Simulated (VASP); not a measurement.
Set up this calculation in VASP 6.6.1, as the native input.

| Quantity | Value |
| --- | --- |
| Task | relaxation of cell and atoms |
| Functional | PBE |
| Potentials or basis | VASP PAW PBE potentials, release 64 (W_sv, S, Se) |
| Cutoff | 600 eV |
| k mesh | 12 × 12 × 1 |
| Occupations | gaussian, width 0.03 eV |
| Spin | no spin polarisation |
| Further INCAR settings | ALGO = Normal; EDIFF = 1e-07; IBRION = 2; EDIFFG = -0.005; NSW = 90; ISIF = 3 |

The structure of WSeS lies in POSCAR:

```
WSeS                                    
1.0
    3.2535428707      0.0000000000      0.0000000000
   -1.6267714353      2.8176507805      0.0000000000
    0.0000000000      0.0000000000     21.3211447300
  W               S               Se            
     1     1     1
Direct
     0.0000000000000000    0.0000000000000000    0.5027888781947494
     0.3333333300000021    0.6666666699999979    0.5748578596507181
     0.3333333300000021    0.6666666699999979    0.4223532621545326
```

The cell was built by a generator and needn't be a form met in nature.

The input as run:

INCAR

```
  PREC = Accurate
  ENCUT = 600
  EDIFF = 1E-7
  ISMEAR = 0
  SIGMA = 0.03
  LREAL = False
  LASPH = True
  NELM = 80
  ALGO = Normal
  ISIF = 3
  LWAVE = False
  LCHARG = False
  GGA = PE
  IBRION = 2
  NSW = 90
  EDIFFG = -0.005
  LATTICE_CONSTRAINTS = .TRUE. .TRUE. .FALSE.
```

KPOINTS

```
regular mesh
0
Gamma
  12 12 1
```

Potentials or basis: VASP PAW PBE potentials, release 64 (W_sv, S, Se).

Run with:

```console
$ cat potpaw_PBE.64/W_sv/POTCAR potpaw_PBE.64/S/POTCAR potpaw_PBE.64/Se/POTCAR > POTCAR
$ mpirun -np 1 vasp_std > vasp.out
```

Results of the run:

The energy gained by relaxing is 0.0 meV/atom and the ionic steps are 3. The band gap on the k mesh is 1.69 eV, direct.

Caveat: spin-orbit coupling is left out, which moves the levels of the heavy elements.

It took 2.1 min on 1 thread of Intel(R) Xeon(R) Platinum 8488C (Sapphire Rapids) (shared host), peak memory 0.45 GiB.
